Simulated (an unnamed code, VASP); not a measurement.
# Si17B22O67 (amorphous 61SiO2-39B2O3 (mol %)) in two plane-wave programs, part 2 of 2

Aim: how closely do two programs agree when they are given the same cell, functional and k mesh? Of the first pair: The structure shown is the start of the unnamed-code relaxation below; VASP solves that cell, so the two are compared at the walk's first step.

VASP 6.6.1 and the unnamed code.

So far. Step 3 (VASP: single point, PBE, start cell, pair 1): The run ends at a pressure of -5.33 GPa, with forces up to 3.9 eV/Å.

**4. Side by side**

Known differences besides the potentials themselves: the cutoff is 420 eV in the unnamed code and 520 eV in VASP (PREC = Accurate, projectors in real space). Total energies have different zeros and are not compared.

Forces on 8 of the 106 atoms, those with the largest forces and the largest differences (eV/Å; atoms numbered as in POSCAR):

```tsv
atom	unnamed code x, y, z	VASP x, y, z
Si5	0.545, -1.542, 1.611	0.540, -1.545, 1.583
Si15	0.138, 1.233, 1.418	0.119, 1.225, 1.353
B18	1.472, 1.673, 0.211	1.462, 1.627, 0.209
B22	-1.811, -0.236, -3.478	-1.794, -0.225, -3.420
B24	1.186, 2.753, -1.240	1.138, 2.791, -1.214
B27	1.167, 1.644, -1.107	1.156, 1.626, -1.053
B29	-1.103, -0.863, 2.043	-1.075, -0.852, 2.025
B37	0.400, 0.958, 1.959	0.399, 0.962, 1.916
```

The forces differ by 17 meV/Å r.m.s., which is 2.6 % of the r.m.s. force of 0.656 eV/Å (both taken over all components).

**5. The unnamed code: relaxation, PBE**

This run makes the geometry at which the two programs are then compared. The cell compared in this pair holds 1427.71 Å³, against 1465.81 Å³ for the pair before.

The structure compared here is the end of the unnamed-code relaxation.

This is the run of step 2 again, met here at its other cell.

**6. VASP: single point, PBE, relaxed cell, pair 2**

The same cell, functional, mesh and smearing now go to VASP, with its own data sets.

INCAR

```
SYSTEM = Si17B22O67
PREC = Accurate
ENCUT = 600
EDIFF = 1E-06
NELM = 120
ISMEAR = -1
SIGMA = 0.025
LREAL = Auto
ALGO = Normal
GGA = PE
NBANDS = 344
LORBIT = 11
LWAVE = .FALSE.
LCHARG = .FALSE.
ISIF = 2
LASPH = .TRUE.
GGA_COMPAT = .FALSE.
EFERMI = MIDGAP
NCORE = 2
```

POSCAR

```
Si17B22O67
1.0
   10.9777560000      0.3555180000     -0.5614260000
    0.3555180000     11.8865050000     -0.3502960000
   -0.5614260000     -0.3502960000     10.9899700000
Si B O
17 22 67
Direct
    0.0167100000      0.9356100000      0.3233700000
    0.0669900000      0.6852300000      0.3450300000
    0.9739400000      0.5061600000      0.5115700000
    0.2718600000      0.3599000000      0.7539100000
    0.7125100000      0.2662400000      0.4986500000
    0.5563800000      0.3262100000      0.7081400000
    0.4718600000      0.9354800000      0.6012000000
    0.5586400000      0.8674300000      0.2561600000
    0.3760200000      0.4362800000      0.2324100000
    0.2235900000      0.2934900000      0.0232800000
    0.4142200000      0.0529400000      0.3602800000
    0.5691300000      0.5839200000      0.7796100000
    0.1219300000      0.5851500000      0.7410000000
    0.0724200000      0.9054400000      0.0410300000
    0.7970900000      0.1709200000      0.0914500000
    0.7550500000      0.0466600000      0.3192100000
    0.4919400000      0.8927400000      0.9749200000
    0.4938300000      0.2329300000      0.2366900000
    0.9056500000      0.8841500000      0.8299200000
    0.6781100000      0.6588700000      0.3000600000
    0.7407500000      0.1891000000      0.8433900000
    0.6119400000      0.3164000000      0.0879400000
    0.4730800000      0.7037700000      0.5638300000
    0.7311900000      0.4823400000      0.4136800000
    0.2827700000      0.0488500000      0.0167800000
    0.3102200000      0.6133900000      0.3973800000
    0.1658200000      0.6820800000      0.9611100000
    0.8961000000      0.2037600000      0.6798800000
    0.7087500000      0.6153200000      0.0020500000
    0.3880800000      0.6779600000      0.9125600000
[... 70 atom lines left out ...]
    0.0074500000      0.5286200000      0.6585700000
    0.7489000000      0.0824800000      0.1784000000
    0.2816500000      0.1233800000      0.3477900000
    0.0757700000      0.2950000000      0.0333800000
    0.9766400000      0.8152300000      0.7555400000
    0.8952000000      0.0062600000      0.3620000000
```

KPOINTS

```
Automatic mesh
0
Gamma
1 1 1
0 0 0
```

PAW data sets: Si, B and O (PBE family, release 64).

Run with:

```bash
mpirun -np 8 vasp_gam
```

Numbers of over 12 decimals in the logs are rounded to 6 here.

The log of the run:

```text
[... set-up lines as in an earlier step ...]
 entering main loop
       N       E                     dE             d eps       ncg     rms          rms(c)
DAV:   1     0.534238165033E+04    0.53424E+04   -0.34354E+05   696   0.170E+03
DAV:   2    -0.453305834982E+03   -0.57957E+04   -0.56133E+04   848   0.399E+02
DAV:   3    -0.926203043425E+03   -0.47290E+03   -0.46929E+03   800   0.120E+02
DAV:   4    -0.936073250011E+03   -0.98702E+01   -0.98266E+01   816   0.185E+01
[...]
DAV:  16    -0.840015248682E+03    0.58688E-05   -0.48233E-05   800   0.190E-02    0.163E-02
DAV:  17    -0.840015242142E+03    0.65397E-05   -0.16931E-05   808   0.128E-02    0.834E-03
DAV:  18    -0.840015241356E+03    0.78652E-06   -0.47155E-06   712   0.555E-03
   1 F= -.84001524E+03 E0= -.84001524E+03  d E =0.000000E+00
```

From OUTCAR (step 6):

```text
  FREE ENERGIE OF THE ION-ELECTRON SYSTEM (eV)
  ---------------------------------------------------
  free  energy   TOTEN  =      -840.0152413558 eV

  energy  without entropy=     -840.0152413558  energy(sigma->0) =     -840.01524136
```

The run ends at a pressure of -0.12 GPa, with forces up to 0.088 eV/Å.

**7. Differences**

What differs besides the data sets and the points named for the pairs above, as far as they apply: the cutoff is 420 eV in the unnamed code and 600 eV in VASP (PREC = Accurate, projectors in real space). Total energies have different zeros and are not compared.

Compared:

```tsv
quantity	unnamed code	VASP	difference
pressure (GPa)	0.01	-0.12	+0.12
gap on the k mesh (eV)	5.509	5.506	+0.003
```

Forces on 8 of the 106 atoms, those with the largest forces and the largest differences (eV/Å; atoms numbered as in POSCAR):

```tsv
atom	unnamed code x, y, z	VASP x, y, z
Si9	0.001, -0.007, 0.005	-0.046, 0.025, 0.038
Si12	-0.004, 0.002, -0.011	0.041, 0.003, -0.054
Si15	-0.001, -0.007, -0.003	0.014, -0.069, -0.006
B18	-0.002, 0.017, -0.003	0.013, -0.054, 0.013
B19	0.002, 0.005, 0.001	-0.067, 0.004, -0.034
B27	0.010, -0.005, 0.002	-0.006, -0.016, 0.086
B28	0.005, 0.001, 0.001	0.049, -0.036, 0.022
B35	-0.005, -0.006, 0.004	-0.032, 0.062, -0.001
```

The forces differ by 19 meV/Å r.m.s., where the r.m.s. force is 0.004 eV/Å in the unnamed code and 0.020 eV/Å in VASP: the atoms lie near their places of rest in the unnamed code, so a percentage would say little (all taken over all components). A gap on the mesh is an upper bound, since the band edges may lie between its points.

**8. Results**

* r.m.s. force difference (single point, PBE, start cell, pair 1): 2.6 % of the r.m.s. force
* r.m.s. force difference (single point, PBE, relaxed cell, pair 2): 19 meV/Å

The r.m.s. force difference is 19 meV/Å (single point, PBE, relaxed cell, pair 2), beyond the 12 meV/Å picked in this series as the mark of a large difference. What causes the difference of the single point, PBE, relaxed cell, pair 2 pair stays open here. How closely two codes agree says nothing of how well the functional describes the real material.

[Lines on the potential files, build, host, timing and source positions are cut from VASP's logs without a mark.]

[Logs are printed without paths, hosts, clocks, repeated set-up lines and the standing remarks that a program may print on its own settings, such as how far it seeks lower states.]

[Hosts, paths, dates, database ids (printed as entryN), source tags and the programs' standing remarks are cut or masked in the printed files.]

[VASP runs that did not converge can be left out without a line of their own.]
